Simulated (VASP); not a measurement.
All values below come from PBEsol GGA, VASP's PBE PAW potentials (set 64) (plane waves; VASP 6.6.1).

The input files of a VASP run:

INCAR:
```
SYSTEM = ZrAu2
PREC = Accurate
ENCUT = 400
EDIFF = 1E-7
NELM = 100
ALGO = Normal
LREAL = .FALSE.
LASPH = .TRUE.
ISMEAR = -5
GGA = PS
LMAXMIX = 6
LWAVE = .FALSE.
LCHARG = .TRUE.
LORBIT = 11
NEDOS = 601
ISIF = 2
LEFG = .TRUE.
```

File KPOINTS:
```
Automatic mesh
0
Gamma
14 14 14
0 0 0
```

POSCAR:
```
ZrAu2
1
   -1.7697634461     1.7697634461     4.3652270930
    1.7697634461    -1.7697634461     4.3652270930
    1.7697634461     1.7697634461    -4.3652270930
Zr Au
1 2
Direct
  0.0000000000   0.0000000000   1.0000000000
  0.6687633117   0.6687633117   0.0000000000
  0.3312366883   0.3312366883   0.0000000000
```

POTCAR, in this order: Zr_sv Au (PBE.64 set). Program: vasp_std.

Unless said otherwise, spin-orbit coupling is left out, though it shifts the bands of the heavy elements here.

Question: Predict the energy per atom (σ→0), band gap (on the k-mesh).

Answer: 
```yaml
energy per atom (σ→0): -6.282 eV/atom
band gap (on the k-mesh): none (metal, semimetal or under 0.01 eV)
```

OSZICAR:
```
...
DAV:   9    -0.188479848288E+02    0.29204E-02   -0.12934E-02 11279   0.926E-01    0.335E-01
DAV:  10    -0.188473545265E+02    0.63030E-03   -0.14143E-03 11316   0.303E-01    0.296E-02
DAV:  11    -0.188473624414E+02   -0.79150E-05   -0.57622E-05 12573   0.487E-02    0.116E-02
DAV:  12    -0.188473688309E+02   -0.63894E-05   -0.49245E-06 12140   0.136E-02    0.605E-03
DAV:  13    -0.188473654441E+02    0.33867E-05   -0.11555E-06 12109   0.792E-03    0.284E-03
DAV:  14    -0.188473664205E+02   -0.97635E-06   -0.15005E-07  6783   0.326E-03    0.343E-04
DAV:  15    -0.188473664706E+02   -0.50061E-07   -0.21717E-08  5424   0.118E-03
   1 F= -.18847366E+02 E0= -.18847366E+02  d E =0.000000E+00
```

The structure comes from a computed database's ZrAu2 entry (I4/mmm); how it stands against other phases isn't given here. It was relaxed first.
